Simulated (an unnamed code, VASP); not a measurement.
## CdF2 in two plane-wave programs

Aim: how closely do two programs agree when they are given the same cell, functional and k mesh? The cell is taken from a series of runs on this material, whose earlier steps may have relaxed, scaled, displaced or heated it; both programs get it as it stands.

Calculated with the unnamed code; plane waves, with VASP 6.6.1 beside it; PBE.

### 1. Set-up

The cell holds 3 atoms: 1 Cd and 2 F. Its edges and angles: a = 3.554 Å, b = 3.474 Å, c = 27.600 Å, α = 90.0°, β = 90.0°, γ = 120.8°. Vacuum lies along c.

### 2. The unnamed code: zone-centre phonons, PBE, pair 1

The unnamed code runs on its PAW soft_1 files.

Second derivatives magnify differences that forces hide, and they need a tight electronic threshold.

File input.yaml:

```yaml
crystal:
  lattice:
    - [3.5537328323, 0.0, 0.0]
    - [-1.7768664162, 2.9852942237, 0.0]
    - [0.0, 0.0, 27.6]
  atoms:
    - { symbol: Cd, position: [0.0, 0.0, 0.3623188406] }
    - { symbol: F, position: [0.3351646403, 0.6703292806, 0.3996090648] }
    - { symbol: F, position: [0.6648353597, 0.3296707194, 0.3250286164] }
  periodic: [true, true, false]
kpoints:
  mp_grid: { grid: [9, 9, 1] }
hamiltonian:
  xc: pbe
  pseudopotentials: { kind: paw, paw: { folder: soft_1 } }
scf:
  occupations: { method: fixed }
output:
  eigenvalues: true
phonons:
  method: dfpt
```

Launch:

```
> dft run input.yaml --threads 4 --pin off --max-ram 16384MiB --backend cpu --events-out ev --progress --plain --runs-dir out
```

Numbers of over 12 decimals in the logs are rounded to 6 here.

What it wrote:

```text
Warning: crystal.symmetry: narrowed to the stabiliser of the run's FFT grids — unitary ops 4 → 2. A phonons.method: dfpt run fills in the rows of the dynamical matrix that it does not solve by its symmetry operations, which is exact only for operations that map its FFT grids onto themselves: filled in by any other, the frequencies could depend on the order in which like atoms are typed, or, by more than the grids' own error, on where the crystal sits among the grids' points. Excluded: 2 operations. The run can therefore solve more perturbations, solve them on more k-points, or both, and cost more. [rest of the remark cut]
Engine: dft, aarch64-unknown-linux-gnu
Pseudopotentials: kind: paw
Pseudopotential: Cd, paw, valence charge 20, recommended cutoff 420 eV (normal), soft_1/Cd.paw
Pseudopotential: F, paw, valence charge 7, recommended cutoff 420 eV (normal), soft_1/F.paw
Functional definition: PBE
  parameter kappa = 0.804
  parameter beta = 0.066725
  exchange = pbe_x(kappa = kappa, mu = beta*pi^2/3)
  correlation = pbe_c(beta = beta)
Crystal: 3 atoms, lattice volume = 292.807 Å³
Basis set: ecut = 420 eV, 5689 PW (Γ), exchange–correlation on 48×48×384 points (8 copies of the dense FFT grid, shifted against one another)
Bands: 21, of which v1, the nominal top of the filled ones, is band 17 counted from 1 (16 counted from 0)
Symmetry: 4 space group operations
k-points: 25 of 81 (irreducible under 2 space group operations, time reversal used)
Non-local potential: Cd, projectors of the file, l = 0: 3, l = 1: 2, l = 2: 2, l = 3: 1
Non-local potential: F, projectors of the file, l = 0: 2, l = 1: 2, l = 2: 1
PAW form: soft (Blöchl's): semilocal exchange-correlation on the pseudo side does not see the compensation charge
PAW one-centre angular grid: Cd, 590 points (default); XC on 64 Gauss nodes
PAW one-centre angular grid: F, 110 points (default); XC on 64 Gauss nodes
Initial density: superposition of atomic densities (neutral atoms: chi_scale 0, normalization atom)
Initial wavefunctions: pseudopotential atomic-orbital guess
Functional: x = pbe(κ = 0.804, μ = 0.219515), c = pbe(β = 0.066725)
SCF iter   1: F=—  HF=-9873.850167 eV  |F-HF|=—  |Δ(HF+E_count)|=         —  Δρ=4.56e-2  dr2=6.04e0  ethr=3.10e-3  ⟨swp⟩=6.6  Hψ=2427  notcnv=0  defer=39
preconditioner: auto → none  [insulator: Δε(μ)=4.732 eV  Ē_g=15.243 eV  n_scr=16 (ndim 8)  ℏωp=11.1 eV  f_vac=0.824  ε∞_Penn≈1.5]
SCF iter   2: F=—  HF=-9872.558519 eV  |F-HF|=—  |Δ(HF+E_count)|=    1.29e0  Δρ=3.70e-2  dr2=1.94e0  ethr=3.10e-3  ⟨swp⟩=4.3  Hψ=1419  notcnv=0  defer=50
SCF iter   3: F=—  HF=-9872.038210 eV  |F-HF|=—  |Δ(HF+E_count)|=   5.20e-1  Δρ=6.79e-3  dr2=9.38e-2  ethr=3.10e-3  ⟨swp⟩=3.0  Hψ=1262  notcnv=0  defer=46
SCF iter   4: F=—  HF=-9872.022327 eV  |F-HF|=—  |Δ(HF+E_count)|=   1.59e-2  Δρ=1.53e-3  dr2=4.74e-3  ethr=2.76e-4  ⟨swp⟩=4.0  Hψ=1335  notcnv=0  defer=49
SCF iter   5: F=—  HF=-9872.021218 eV  |F-HF|=—  |Δ(HF+E_count)|=   1.11e-3  Δρ=2.36e-4  dr2=7.42e-5  ethr=1.40e-5  ⟨swp⟩=3.3  Hψ=1128  notcnv=0  defer=50
SCF iter   6: F=—  HF=-9872.021218 eV  |F-HF|=—  |Δ(HF+E_count)|=   8.41e-8  Δρ=1.03e-4  dr2=2.34e-5  ethr=2.18e-7  ⟨swp⟩=3.1  Hψ=1206  notcnv=0  defer=50
SCF iter   7: F=—  HF=-9872.021218 eV  |F-HF|=—  |Δ(HF+E_count)|=   7.15e-7  Δρ=2.54e-5  dr2=1.52e-6  ethr=6.89e-8  ⟨swp⟩=2.8  Hψ=1028  notcnv=0  defer=49
SCF iter   8: F=—  HF=-9872.021289 eV  |F-HF|=—  |Δ(HF+E_count)|=   7.07e-5  Δρ=1.59e-6  dr2=4.90e-9  ethr=4.47e-9  ⟨swp⟩=3.0  Hψ=1132  notcnv=0  defer=47
SCF iter   9: F=—  HF=-9872.021289 eV  |F-HF|=—  |Δ(HF+E_count)|=   3.18e-9  Δρ=7.37e-7  dr2=1.01e-9  ethr=1.44e-11  ⟨swp⟩=4.2  Hψ=1351  notcnv=0  defer=47
SCF iter  10: F=-9872.021289 eV  HF=-9872.021289 eV  |F-HF|=4.91e-11  |Δ(HF+E_count)|=  2.26e-10  Δρ=5.43e-8  dr2=4.47e-12  ethr=1.00e-12  ⟨swp⟩=18.4  Hψ=5120  notcnv=0
SCF 1 converged in 10 iterations: F = -9872.021289 eV  dr2 = 4.47e-12
  greatest PAW one-centre occupation: 1.000 electrons in one spin orbital (limit 2), on the Cd atom at site 0 (counted from 0), in its partial waves of l = 1
DFPT response loops at Γ: preconditioner auto → none (the input reference at scf.mixing.eps_inf says where Resta's filter doesn't serve); β = 0.50; Broyden in place of MSR1
SCF converged after 10 iterations
Free energy (F): -9872.021289 eV
Harris-Foulkes:  -9872.021289 eV  (|F-HF|=4.91e-11)
Internal energy: -9872.021289 eV  (E = F + TS)
E sigma→0 (E₀):  -9872.021289 eV
Fermi energy:    -8.858683 eV
--- Per-component energies (eV) ---
  E_band       = -998.687413
  E_kinetic    = 834.297397
  E_local      = -63395.376472  (includes V_loc(G=0)·N_el)
  E_nonlocal   = 297.961215
  E_hartree    = 31181.622536
  E_xc         = -309.115405
  E_vxc        = -391.584332  (∫ρ·V_xc dr)
  E_paw        = -4511.841845  (= ΣΔE_a)
  E_vpaw       = -707.231983  (= ΣTr[D̂ρ^β])
  E_aug_tail   = 0.001727  (compensation charges beyond the density's cutoff)
  E_ewald      = 26030.429557
  E_smearing   = -0.000000  (= −TS)
  E_closure    = 0.000000  (closes the sum)
  Σ components = -9872.021289   (vs F -9872.021289, Δ=0.00e0)
--- Band table (eV; the first three rows and the last of 25) ---
  k-point 0: bands = [... 13 lower, -10.0604, -9.7484, -8.8950, -8.8587, -4.9869, -1.5458 (-1.5458°), -0.1002, 0.2048]
  k-point 1: bands = [... 13 lower, -10.0408, -9.6978, -9.0299, -8.9295, -4.6323, -1.2858 (-1.2858°), 0.0939, 0.4224]
  k-point 2: bands = [... 13 lower, -10.2132, -9.6232, -9.3361, -8.9773, -3.7277, -0.5968 (-0.5968°), 0.6670, 1.0632]
  k-point 24: bands = [... 13 lower, -10.5343, -9.9999, -9.2557, -9.0837, -2.0995, 0.8374 (0.8374°), 1.7578, 2.4796]
  ° read free of the cell's end (the report's vacuum.weakly_bound_levels)
--- Phonons (Γ-DFPT): 9 representative perturbations + reference, on 25 of 81 k-points (Σ response iterations 33) ---
  ASR residual: 1.055e-4 → 0.000e0 eV/Å²; symmetrization residual: 6.909e-6 eV/Å²
  The last average, over the group as it would stand without the narrowing to the FFT grids, took up to 3.539e-6 eV/Å² of the zone centre's force constants
  ASR residual per site (eV/Å²): 2.17e-5 1.05e-4 1.06e-4
  Γ frequencies (cm⁻¹): 0.00 0.00 0.00 225.14 234.63 255.86 265.09 296.32 318.25
  non-analytic LO–TO correction: not included (Born effective charges unavailable; polar crystals: no LO–TO splitting at Γ)
```

Elapsed: 28 s, on 4 threads of Arm Neoverse V2, shared host; peak memory 0.92 GiB.

The column dr2 measures how far the density is from self-consistency, as an energy; F and HF (Harris–Foulkes) agree once it is small.

(Part 1 of 3 ends here.)

[Lines on the potential files, build, host, timing and source positions are cut from VASP's logs without a mark.]

[Logs are printed without paths, hosts, clocks, repeated set-up lines and the standing remarks that a program may print on its own settings, such as how far it seeks lower states.]

[Hosts, paths, dates, database ids (printed as entryN), source tags and the programs' standing remarks are cut or masked in the printed files.]

[VASP runs that did not converge can be left out without a line of their own.]
